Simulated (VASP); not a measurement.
These are PBE GGA with spin-orbit coupling, VASP's PBE PAW potentials (set 64) (plane waves; VASP 6.6.1) values and carry that method's errors.

VASP ran on this input.

### INCAR
```
SYSTEM=ZnSe
PREC=Accurate; ENCUT=300; LREAL=F
LASPH=T
EDIFF=1E-6; NELM=100; ALGO=Normal
LMAXMIX=4
ISMEAR=-1; SIGMA=0.02
GGA=PE; GGA_COMPAT=F
MAGMOM=6*0.0; LSORBIT=T; LNONCOLLINEAR=T
ISIF=2
LWAVE=F; LCHARG=F; LORBIT=11
```

File KPOINTS:
```
kpoints
0
G
  10 10 10
```

File POSCAR:
```
ZnSe
1.0
  0.0000000000   2.8202650000   2.8202650000
  2.8202650000   0.0000000000   2.8202650000
  2.8202650000   2.8202650000   0.0000000000
Zn Se
1 1
Cartesian
  0.0000000000   0.0000000000   0.0000000000
  4.2303975000   4.2303975000   4.2303975000
```

POTCAR, in this order: Zn Se (PBE.64 set). Program: vasp_ncl.

Output

OUTCAR:
```
 ion  position               nearest neighbor table
   1  0.000  0.000  0.000-   2 2.44   2 2.44   2 2.44   2 2.44
   2  0.750  0.750  0.750-   1 2.44   1 2.44   1 2.44   1 2.44
  LATTYP: Found a face centered cubic cell.
 ALAT       =     5.6405300000
 Subroutine PRICEL returns:
 Original cell was already a primitive cell.
 Subroutine GETGRP returns: Found 24 space group operations
The static configuration has the point symmetry T_d .
The dynamic configuration has the point symmetry T_d .
The overall configuration has the point symmetry T_d .
 Subroutine INISYM returns: Found 24 space group operations
 Subroutine IBZKPT returns following result:
 Found     73 irreducible k-points:

 Following reciprocal coordinates:
            Coordinates               Weight
  0.000000  0.000000  0.000000      1.000000
  0.100000  0.000000  0.000000      4.000000
 -0.100000  0.000000  0.000000      4.000000
  0.200000  0.000000  0.000000      4.000000
 -0.200000  0.000000  0.000000      4.000000
  0.300000  0.000000  0.000000      4.000000
 -0.300000  0.000000  0.000000      4.000000
  0.400000  0.000000  0.000000      4.000000
 -0.400000  0.000000  0.000000      4.000000
  0.500000  0.000000  0.000000      4.000000
  0.100000  0.100000  0.000000      6.000000
  0.200000  0.100000  0.000000     12.000000
 -0.200000 -0.100000  0.000000     12.000000
  0.300000  0.100000  0.000000     12.000000
 -0.300000 -0.100000  0.000000     12.000000
  0.400000  0.100000  0.000000     12.000000
 -0.400000 -0.100000  0.000000     12.000000
  0.500000  0.100000  0.000000     12.000000
  0.500000 -0.100000  0.000000     12.000000
 -0.400000  0.100000  0.000000     12.000000
  0.400000 -0.100000  0.000000     12.000000
 -0.300000  0.100000  0.000000     12.000000
  0.300000 -0.100000  0.000000     12.000000
...
```

OSZICAR:
```
       N       E                     dE             d eps       ncg     rms          rms(c)
DAV:   1     0.905364221298E+02    0.90536E+02   -0.61904E+03  3796   0.107E+03
DAV:   2     0.123950028406E+01   -0.89297E+02   -0.85879E+02  4082   0.259E+02
DAV:   3    -0.621107176512E+01   -0.74506E+01   -0.74024E+01  4404   0.805E+01
DAV:   4    -0.631712428398E+01   -0.10605E+00   -0.10594E+00  4278   0.101E+01
DAV:   5    -0.631770170319E+01   -0.57742E-03   -0.57737E-03  4274   0.709E-01    0.514E+00
DAV:   6    -0.604194608031E+01    0.27576E+00   -0.57953E-01  5462   0.280E+01    0.381E+00
DAV:   7    -0.603038742953E+01    0.11559E-01   -0.30814E-01  4056   0.451E+00    0.160E+00
DAV:   8    -0.603060433229E+01   -0.21690E-03   -0.63818E-03  4114   0.118E+00    0.620E-01
DAV:   9    -0.603076758055E+01   -0.16325E-03   -0.12778E-03  4654   0.698E-01    0.278E-01
DAV:  10    -0.603087734665E+01   -0.10977E-03   -0.23037E-04  4092   0.129E-01    0.579E-02
DAV:  11    -0.603093906418E+01   -0.61718E-04   -0.78833E-05  4078   0.200E-01    0.145E-02
DAV:  12    -0.603094738682E+01   -0.83226E-05   -0.34186E-05  4104   0.127E-01    0.403E-03
DAV:  13    -0.603094869087E+01   -0.13041E-05   -0.57004E-06  4276   0.213E-02    0.248E-03
DAV:  14    -0.603094883091E+01   -0.14003E-06   -0.44337E-07  2768   0.933E-03
   1 F= -.60309488E+01 E0= -.60309488E+01  d E =-.120805E-11  mag=    -0.0000     0.0000    -0.0000
```

OUTCAR:
```
------------------------ aborting loop because EDIFF is reached ----------------------------------------
  FORCE on cell =-STRESS in cart. coord.  units (eV):
  Direction    XX          YY          ZZ          XY          YZ          ZX
  --------------------------------------------------------------------------------------
  Total        0.9129406      0.9129406      0.9129406     -0.0000000     -0.0000000      0.0000000
  in kB       32.6026847     32.6026847     32.6026847     -0.0000000     -0.0000000      0.0000000
  external PRESSURE =      32.6026847 kB  Pullay stress =       0.0000000 kB
  volume of cell :       44.86
      direct lattice vectors                 reciprocal lattice vectors
     0.000000000  2.820265000  2.820265000    -0.177288304  0.177288304  0.177288304
     2.820265000  0.000000000  2.820265000     0.177288304 -0.177288304  0.177288304
     2.820265000  2.820265000  0.000000000     0.177288304  0.177288304 -0.177288304
  FREE ENERGIE OF THE ION-ELECTRON SYSTEM (eV)
  ---------------------------------------------------
  free  energy   TOTEN  =        -6.0309488309 eV

  energy  without entropy=       -6.0309488309  energy(sigma->0) =       -6.03094883

 total charge

# of ion       s       p       d       tot
------------------------------------------
    1        0.538   0.459   9.779  10.776
    2        1.436   2.435   0.032   3.903
--------------------------------------------------
tot          1.975   2.894   9.811  14.679

 magnetization (x)

# of ion       s       p       d       tot
------------------------------------------
    1        0.000  -0.000   0.000   0.000
    2        0.000   0.000  -0.000   0.000
--------------------------------------------------
tot          0.000  -0.000  -0.000   0.000

 magnetization (y)

# of ion       s       p       d       tot
------------------------------------------
    1        0.000  -0.000   0.000   0.000
    2        0.000   0.000  -0.000  -0.000
--------------------------------------------------
tot          0.000  -0.000  -0.000   0.000

 magnetization (z)

# of ion       s       p       d       tot
------------------------------------------
    1        0.000  -0.000  -0.000  -0.000
    2        0.000  -0.000  -0.000  -0.000
--------------------------------------------------
tot          0.000  -0.000  -0.000  -0.000

 Ion:    1  E_soc:     -0.0086111

 Ion:    2  E_soc:     -0.0362589
```
(Selected blocks of OUTCAR.)

**OUTCAR**
```
 val. band max:        1.8659623500   @ k =   0.0000   0.0000   0.0000

 cond. band min:       3.0847266128   @ k =   0.0000   0.0000   0.0000


 Fermi energy:         2.2885838566

 k-point     1 :       0.0000    0.0000    0.0000
  band No.  band energies     occupation
      1     -11.6145      1.00000
      2     -11.6145      1.00000
      3      -4.9511      1.00000
      4      -4.9511      1.00000
      5      -4.9511      1.00000
      6      -4.9511      1.00000
      7      -4.7333      1.00000
      8      -4.7333      1.00000
      9      -4.4017      1.00000
     10      -4.4017      1.00000
     11      -4.4017      1.00000
     12      -4.4017      1.00000
     13       1.4890      1.00000
     14       1.4890      1.00000
     15       1.8660      1.00000
     16       1.8660      1.00000
     17       1.8660      1.00000
     18       1.8660      1.00000
     19       3.0847      0.00000
     20       3.0847      0.00000
     21       7.4333      0.00000
     22       7.4333      0.00000
     23       7.5789      0.00000
     24       7.5789      0.00000
     25       7.5789      0.00000
     26       7.5789      0.00000

 k-point     2 :       0.1000    0.0000    0.0000
  band No.  band energies     occupation
      1     -11.5475      1.00000
      2     -11.5475      1.00000
      3      -4.9553      1.00000
      4      -4.9426      1.00000
      5      -4.9426      1.00000
      6      -4.9342      1.00000
      7      -4.7250      1.00000
      8      -4.7250      1.00000
      9      -4.4108      1.00000
     10      -4.4063      1.00000
     11      -4.4063      1.00000
     12      -4.3852      1.00000
     13       0.7401      1.00000
     14       0.7401      1.00000
     15       1.5341      1.00000
     16       1.5341      1.00000
     17       1.7562      1.00000
     18       1.7646      1.00000
     19       3.8530      0.00000
     20       3.8530      0.00000
     21       7.4541      0.00000
     22       7.4541      0.00000
...
```

At this cut-off the stress carries a Pulay error, which pulls relaxed volumes low.

The structure comes from a computed database's ZnSe entry; how it stands against other phases isn't given here. The cell was not relaxed at this level. The run is one of a series of settings (GGA_COMPAT = .FALSE., LNONCOLLINEAR = .TRUE., LSORBIT = .TRUE., MAGMOM = 0.0 0.0 0.0 0.0 0.0 0.0, program vasp_ncl against the base run), some of them coarse on purpose.
